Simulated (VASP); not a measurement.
Consider the following.

```yaml
crystal:
  lattice:
    - [0.00000, 1.74144, 1.71021]
    - [1.74134, 0.00000, 1.71021]
    - [1.74134, 1.74144, 0.00000]
  atoms:
    - { symbol: Ni, position: [0.00000, 0.00000, 0.00000], spin: 0.8 }
```

Level of theory: PBE GGA, VASP's PBE PAW potentials (set 64) (plane waves; VASP). Numerical set-up: 400 eV cut-off, 16×16×16 Γ-centred mesh, first-order Methfessel-Paxton smearing of 0.10 eV, potentials Ni.

Q: Give the stress tensor in GPa (positive for a compressed cell).

A: 
```
 8.96   0.00   0.00
 0.00   8.95   0.00
 0.00   0.00  11.22
```
The pressure is its mean diagonal, 9.71 GPa.

The compound is Ni in the fcc structure. The cell was not relaxed at this level, and the lattice is strained, shorter along z than along x and y.
